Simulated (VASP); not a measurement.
# V on the W site in a supercell of W, part 2 of 4

How easily does V on the W site form in W? The host is relaxed first, then a supercell is run with and without the defect.

VASP 6.6.1, plane waves and PAW; the level of theory is named at each step.

So far. Step 2 (The host at zero pressure): The run ended after 3 ionic steps, 0.004 eV below its first step, once forces and stress met EDIFFG = -0.02.

### Step 3. The perfect supercell

Level of this step: PBEsol; plane waves and PAW (W) (VASP).

System of this step: W. The cell holds 54 atoms: 54 W. Cell: a = 9.431 Å, b = 9.431 Å, c = 9.431 Å, α = 90.0°, β = 90.0°, γ = 90.0°. It derives from W.

The same cell, mesh and cutoff without the defect give the energy to subtract and, in a gapped host, the band edges to count from, so that most errors cancel.

Contents of INCAR:

```
SYSTEM = W
PREC = Normal
ENCUT = 300
EDIFF = 1E-05
NELM = 120
ISMEAR = 1
SIGMA = 0.2
LREAL = Auto
ALGO = Fast
GGA = PS
NBANDS = 200
LASPH = .TRUE.
LORBIT = 11
LWAVE = .FALSE.
LCHARG = .FALSE.
KPAR = 4
NCORE = 2
```

Contents of POSCAR:

```
W
1.0
    9.4313816994      0.0000000000      0.0000000000
    0.0000000000      9.4313816994      0.0000000000
    0.0000000000      0.0000000000      9.4313816994
W
54
Direct
    0.0000000000      0.0000000000      0.0000000000
    0.3333333333      0.0000000000      0.0000000000
    0.6666666667      0.0000000000      0.0000000000
    0.0000000000      0.3333333333      0.0000000000
    0.0000000000      0.0000000000      0.3333333333
    0.1666666667      0.1666666667      0.1666666667
    0.3333333333      0.3333333333      0.0000000000
    0.3333333333      0.0000000000      0.3333333333
    0.5000000000      0.1666666667      0.1666666667
    0.6666666667      0.3333333333      0.0000000000
    0.6666666667      0.0000000000      0.3333333333
    0.8333333333      0.1666666667      0.1666666667
    0.0000000000      0.6666666667      0.0000000000
    0.0000000000      0.3333333333      0.3333333333
    0.1666666667      0.5000000000      0.1666666667
    0.3333333333      0.6666666667      0.0000000000
    0.0000000000      0.0000000000      0.6666666667
    0.1666666667      0.1666666667      0.5000000000
    0.3333333333      0.3333333333      0.3333333333
    0.5000000000      0.5000000000      0.1666666667
    0.6666666667      0.6666666667      0.0000000000
    0.3333333333      0.0000000000      0.6666666667
    0.5000000000      0.1666666667      0.5000000000
    0.6666666667      0.3333333333      0.3333333333
    0.8333333333      0.5000000000      0.1666666667
    0.6666666667      0.0000000000      0.6666666667
    0.8333333333      0.1666666667      0.5000000000
    0.0000000000      0.6666666667      0.3333333333
    0.1666666667      0.8333333333      0.1666666667
    0.0000000000      0.3333333333      0.6666666667
    0.1666666667      0.5000000000      0.5000000000
    0.3333333333      0.6666666667      0.3333333333
    0.5000000000      0.8333333333      0.1666666667
    0.1666666667      0.1666666667      0.8333333333
    0.3333333333      0.3333333333      0.6666666667
    0.5000000000      0.5000000000      0.5000000000
    0.6666666667      0.6666666667      0.3333333333
    0.8333333333      0.8333333333      0.1666666667
    0.5000000000      0.1666666667      0.8333333333
    0.6666666667      0.3333333333      0.6666666667
    0.8333333333      0.5000000000      0.5000000000
    0.8333333333      0.1666666667      0.8333333333
    0.0000000000      0.6666666667      0.6666666667
    0.1666666667      0.8333333333      0.5000000000
    0.1666666667      0.5000000000      0.8333333333
    0.3333333333      0.6666666667      0.6666666667
    0.5000000000      0.8333333333      0.5000000000
    0.5000000000      0.5000000000      0.8333333333
    0.6666666667      0.6666666667      0.6666666667
    0.8333333333      0.8333333333      0.5000000000
    0.8333333333      0.5000000000      0.8333333333
    0.1666666667      0.8333333333      0.8333333333
    0.5000000000      0.8333333333      0.8333333333
    0.8333333333      0.8333333333      0.8333333333
```

Contents of KPOINTS:

```
Automatic mesh
0
Monkhorst-Pack
4 4 4
0 0 0
```

The projector-augmented-wave data sets are W (PBE family, release 64).

Run with:

```bash
$ mpirun -np 8 vasp_std
```

What it wrote:

```text
[banner, memory and clock lines left out]
running    8 mpi-ranks, on    1 nodes
 distrk:  each k-point on    2 cores,    4 groups
 distr:  one band on    2 cores,    1 groups

 POSCAR found type information on POSCAR W
 POSCAR found :  1 types and      54 ions
 [... a notice as in an earlier step ...]

 LDA part: xc-table for (Slater+PW92), standard interpolation
 POSCAR, INCAR and KPOINTS ok, starting setup
 FFT: planning ... GRIDC
 FFT: planning ... GRID_SOFT
 FFT: planning ... GRID
 WAVECAR not read
 entering main loop
       N       E                     dE             d eps       ncg     rms          rms(c)
DAV:   1     0.629844215766E+03    0.62984E+03   -0.10230E+05  1600   0.928E+02
DAV:   2    -0.641995031876E+03   -0.12718E+04   -0.12054E+04  1888   0.257E+02
DAV:   3    -0.782593345057E+03   -0.14060E+03   -0.13594E+03  2352   0.657E+01
DAV:   4    -0.788043232340E+03   -0.54499E+01   -0.53444E+01  2168   0.137E+01
DAV:   5    -0.788262257396E+03   -0.21903E+00   -0.21679E+00  2480   0.255E+00    0.173E+02
RMM:   6    -0.760076355407E+03    0.28186E+02   -0.18931E+01  1606   0.903E+00    0.807E+01
RMM:   7    -0.749222546811E+03    0.10854E+02   -0.37099E+01  1698   0.108E+01    0.322E+00
RMM:   8    -0.749471631482E+03   -0.24908E+00   -0.44707E+00  1859   0.532E+00    0.109E+01
RMM:   9    -0.749658781847E+03   -0.18715E+00   -0.16363E+00  1954   0.219E+00    0.682E+00
RMM:  10    -0.749561218458E+03    0.97563E-01   -0.64552E-01  1748   0.213E+00    0.911E-01
RMM:  11    -0.749564341896E+03   -0.31234E-02   -0.12491E-01  2065   0.713E-01    0.208E+00
RMM:  12    -0.749566830952E+03   -0.24891E-02   -0.24726E-02  2145   0.184E-01    0.188E+00
RMM:  13    -0.749567239158E+03   -0.40821E-03   -0.39362E-03  2336   0.788E-02    0.169E+00
RMM:  14    -0.749567431337E+03   -0.19218E-03   -0.11216E-03  1934   0.617E-02    0.246E+00
RMM:  15    -0.749567508341E+03   -0.77004E-04   -0.34757E-04  2005   0.251E-02    0.323E+00
RMM:  16    -0.749567535594E+03   -0.27253E-04   -0.59282E-05  1479   0.109E-02    0.343E+00
RMM:  17    -0.749567527159E+03    0.84350E-05   -0.12538E-05  1190   0.625E-03
   1 F= -.74956753E+03 E0= -.74952901E+03  d E =-.115546E+00
```

Wall time 2.9 min (8 MPI ranks of AMD EPYC 7R43, shared host); peak memory 1.8 GiB.

From OUTCAR (step 3):

```text
  LATTYP: Found a simple cubic cell.
 ALAT       =     9.4313816994

The static configuration has the point symmetry O_h .

 Found      4 irreducible k-points:

   k-points           NKPTS =      4   k-points in BZ     NKDIM =      4   number of bands    NBANDS=    200

   dimension x,y,z NGX =    40 NGY =   40 NGZ =   40
   dimension x,y,z NGXF=    80 NGYF=   80 NGZF=   80

   ENCUT  =  300.0 eV  22.05 Ry    4.70 a.u.  13.32 13.32 13.32*2*pi/ulx,y,z

   NELECT =     324.0000    total number of electrons

 E-fermi :   7.8949

 k-point     1 :       0.1250    0.1250    0.1250
  band No.  band energies     occupation
    ...
    161       7.8576      1.30920
    162       7.8576      1.30918
    163       7.8635      1.26153
    164       7.8636      1.26153
    165       7.8636      1.26150
    166       7.9618      0.46753
    167       7.9618      0.46753
    168       7.9618      0.46751
    169       8.0915     -0.04656
    170       8.0915     -0.04656
    ...

 k-point     2 :       0.3750    0.1250    0.1250
  band No.  band energies     occupation
    ...
    162       7.7091      2.03211
    163       7.8138      1.62737
    164       7.8138      1.62734
    165       7.9568      0.50254
    166       7.9568      0.50250
    167       8.2215     -0.04307
    168       8.2215     -0.04307
    169       8.3325     -0.00831
    170       8.3325     -0.00831
    171       8.3556     -0.00532
    ...

  Total       -2.8804448     -2.8804448     -2.8804448     -0.0000000     -0.0000000      0.0000000
  in kB       -5.5010321     -5.5010321     -5.5010321     -0.0000000     -0.0000000      0.0000000
  external PRESSURE =      -5.5010321 kB  Pullay stress =       0.0000000 kB

  energy-cutoff  :      300.00
  volume of cell :      838.93
      direct lattice vectors                 reciprocal lattice vectors
     9.431381699  0.000000000  0.000000000     0.106029003  0.000000000  0.000000000
     0.000000000  9.431381699  0.000000000     0.000000000  0.106029003  0.000000000
     0.000000000  0.000000000  9.431381699     0.000000000  0.000000000  0.106029003

 POSITION                                       TOTAL-FORCE (eV/Angst)
 -----------------------------------------------------------------------------------
      0.00000      0.00000      0.00000         0.000000      0.000000      0.000000
      3.14379      0.00000      0.00000        -0.000000      0.000000      0.000000
      6.28759      0.00000      0.00000         0.000000     -0.000000      0.000000
      0.00000      3.14379      0.00000         0.000000      0.000000     -0.000000
      0.00000      0.00000      3.14379        -0.000000      0.000000     -0.000000
      1.57190      1.57190      1.57190        -0.000000      0.000000     -0.000000
      3.14379      3.14379      0.00000         0.000000     -0.000000      0.000000
      3.14379      0.00000      3.14379         0.000000      0.000000      0.000000
      4.71569      1.57190      1.57190        -0.000000     -0.000000     -0.000000
      6.28759      3.14379      0.00000        -0.000000      0.000000     -0.000000
      6.28759      0.00000      3.14379        -0.000000      0.000000     -0.000000
      7.85948      1.57190      1.57190        -0.000000     -0.000000     -0.000000
      0.00000      6.28759      0.00000        -0.000000     -0.000000      0.000000
      0.00000      3.14379      3.14379         0.000000     -0.000000     -0.000000
      1.57190      4.71569      1.57190        -0.000000     -0.000000     -0.000000
      3.14379      6.28759      0.00000        -0.000000     -0.000000     -0.000000
      0.00000      0.00000      6.28759         0.000000     -0.000000      0.000000
      1.57190      1.57190      4.71569         0.000000     -0.000000      0.000000
      3.14379      3.14379      3.14379         0.000000     -0.000000      0.000000
      4.71569      4.71569      1.57190        -0.000000      0.000000      0.000000
      6.28759      6.28759      0.00000         0.000000      0.000000     -0.000000
      3.14379      0.00000      6.28759         0.000000     -0.000000     -0.000000
      4.71569      1.57190      4.71569        -0.000000     -0.000000      0.000000
      6.28759      3.14379      3.14379        -0.000000      0.000000      0.000000
      7.85948      4.71569      1.57190        -0.000000     -0.000000      0.000000
      6.28759      0.00000      6.28759        -0.000000     -0.000000     -0.000000
      7.85948      1.57190      4.71569         0.000000      0.000000     -0.000000
      0.00000      6.28759      3.14379        -0.000000     -0.000000      0.000000
      1.57190      7.85948      1.57190        -0.000000      0.000000     -0.000000
      0.00000      3.14379      6.28759        -0.000000      0.000000     -0.000000
      1.57190      4.71569      4.71569         0.000000     -0.000000     -0.000000
      3.14379      6.28759      3.14379         0.000000      0.000000      0.000000
      4.71569      7.85948      1.57190        -0.000000     -0.000000      0.000000
      1.57190      1.57190      7.85948        -0.000000     -0.000000      0.000000
      3.14379      3.14379      6.28759         0.000000     -0.000000     -0.000000
      4.71569      4.71569      4.71569         0.000000      0.000000      0.000000
      6.28759      6.28759      3.14379        -0.000000     -0.000000      0.000000
      7.85948      7.85948      1.57190         0.000000     -0.000000     -0.000000
[...]
-----------------------------------------------------------------------------------
    total drift:                               -0.000000     -0.000000     -0.000000

  FREE ENERGIE OF THE ION-ELECTRON SYSTEM (eV)
  ---------------------------------------------------
  free  energy   TOTEN  =      -749.5675271587 eV

  energy  without entropy=     -749.4519811866  energy(sigma->0) =     -749.52901183

 total charge
# of ion       s       p       d       tot
------------------------------------------
    1        0.682   0.740   4.278   5.699
    2        0.682   0.740   4.278   5.699
    3        0.682   0.740   4.278   5.699
    4        0.682   0.740   4.278   5.699
    5        0.682   0.740   4.278   5.699
    6        0.682   0.740   4.278   5.699
    7        0.682   0.740   4.278   5.699
    8        0.682   0.740   4.278   5.699
    9        0.682   0.740   4.278   5.699
   10        0.682   0.740   4.278   5.699
   11        0.682   0.740   4.278   5.699
   12        0.682   0.740   4.278   5.699
   13        0.682   0.740   4.278   5.699
   14        0.682   0.740   4.278   5.699
   15        0.682   0.740   4.278   5.699
   16        0.682   0.740   4.278   5.699
   17        0.682   0.740   4.278   5.699
   18        0.682   0.740   4.278   5.699
   19        0.682   0.740   4.278   5.699
   20        0.682   0.740   4.278   5.699
   21        0.682   0.740   4.278   5.699
   22        0.682   0.740   4.278   5.699
   23        0.682   0.740   4.278   5.699
   24        0.682   0.740   4.278   5.699
   25        0.682   0.740   4.278   5.699
   26        0.682   0.740   4.278   5.699
   27        0.682   0.740   4.278   5.699
   28        0.682   0.740   4.278   5.699
   29        0.682   0.740   4.278   5.699
   30        0.682   0.740   4.278   5.699
   31        0.682   0.740   4.278   5.699
   32        0.682   0.740   4.278   5.699
   33        0.682   0.740   4.278   5.699
   34        0.682   0.740   4.278   5.699
   35        0.682   0.740   4.278   5.699
   36        0.682   0.740   4.278   5.699
   37        0.682   0.740   4.278   5.699
[...]
--------------------------------------------------
tot         36.812  39.960 230.997 307.769

[... 1 part as in an earlier step ...]

[... 5 further parts left out ...]
```

This step gave:

```yaml
electronic_cycles: 17
electrons: 324
free_energy_toten: -749.5675 eV
energy_at_zero_smearing: -749.5290 eV
fermi_energy: 7.895 eV
```

The host is treated as a metal, as its relaxation found a gap under 0.3 eV or none, and only the neutral defect is run.

[end of part 2 of 4]

[Lines on the potential files, build, host, timing and source positions are cut from VASP's logs without a mark.]

[Logs are printed without paths, hosts, clocks, repeated set-up lines and the standing remarks that a program may print on its own settings, such as how far it seeks lower states.]

[Hosts, paths, dates, database ids (printed as entryN), source tags and the programs' standing remarks are cut or masked in the printed files.]

[Runs that stopped without an error message from VASP are left out.]

[In band tables of VASP the shares of atoms and orbitals are scaled to a sum of 1 inside the atoms' spheres.]
